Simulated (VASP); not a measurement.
Data:

```xyz
2
Lattice="2.8927 0.0000 0.0000 0.0000 2.8927 0.0000 0.0000 0.0000 2.8927" Properties=species:S:1:pos:R:3 pbc="T T T"
Al     1.4463     1.4463     1.4463
Ni     0.0000     0.0000     0.0000
```

Calculation: PBE GGA, VASP's PBE PAW potentials (set 64) (plane waves; VASP). Settings: 480 eV cut-off, 16×16×16 Γ-centred mesh, first-order Methfessel-Paxton smearing of 0.10 eV, potentials Al Ni.

Each row applies one change to this cell, which was relaxed at other settings and keeps the small stress of the first row; at a fixed cut-off the stress holds a Pulay part, so it need not integrate to ΔE exactly. Stress is in GPa, positive when the cell is compressed.

```tsv
change	ΔE (meV/atom)	σxx	σyy	σzz	largest shear component, with its sign (GPa)	largest force (eV/Å)
none	0.0	0.02	0.02	0.02	0.00	0.000
isotropic strain of +0.5 %	1.3	-2.28	-2.28	-2.28	0.00	0.000
isotropic strain of -0.5 %	1.4	2.49	2.49	2.49	0.00	0.000
isotropic strain of +1.0 %	(withheld)	(withheld)	(withheld)	(withheld)	(withheld)	(withheld)
isotropic strain of -1.0 %	5.7	5.14	5.14	5.14	0.00	0.000
isotropic strain of +1.5 %	11.3	-6.42	-6.42	-6.42	0.00	0.000
isotropic strain of -1.5 %	13.0	7.98	7.98	7.98	0.00	0.000
isotropic strain of +2.0 %	(withheld)	(withheld)	(withheld)	(withheld)	(withheld)	(withheld)
isotropic strain of -2.0 %	23.4	11.02	11.02	11.02	0.00	0.000
isotropic strain of +2.5 %	30.7	-9.98	-9.98	-9.98	0.00	0.000
isotropic strain of -2.5 %	37.1	14.27	14.27	14.27	0.00	0.000
isotropic strain of +3.0 %	43.5	-11.57	-11.57	-11.57	0.00	0.000
isotropic strain of -3.0 %	54.3	17.77	17.77	17.77	0.00	0.000
```

Q: What belongs in the gaps?

A: 
- isotropic strain of +2.0 %, ΔE (meV/atom): 19.9
- isotropic strain of +2.0 %, σxx: -8.27
- isotropic strain of +2.0 %, σyy: -8.27
- isotropic strain of +2.0 %, σzz: -8.27
- isotropic strain of +2.0 %, largest shear component, with its sign (GPa): 0.00
- isotropic strain of +2.0 %, largest force (eV/Å): 0.000
- isotropic strain of +1.0 %, ΔE (meV/atom): 5.1
- isotropic strain of +1.0 %, σxx: -4.43
- isotropic strain of +1.0 %, σyy: -4.43
- isotropic strain of +1.0 %, σzz: -4.43
- isotropic strain of +1.0 %, largest shear component, with its sign (GPa): 0.00
- isotropic strain of +1.0 %, largest force (eV/Å): 0.000

Failed runs are left out, and for metals the shear rows, which the mesh's noise covers.

The compound is NiAl in the CsCl type structure. The run is not spin-polarised, so no magnetic state was tried. The electron count is odd and the run is not spin-polarised, which forces a metal.
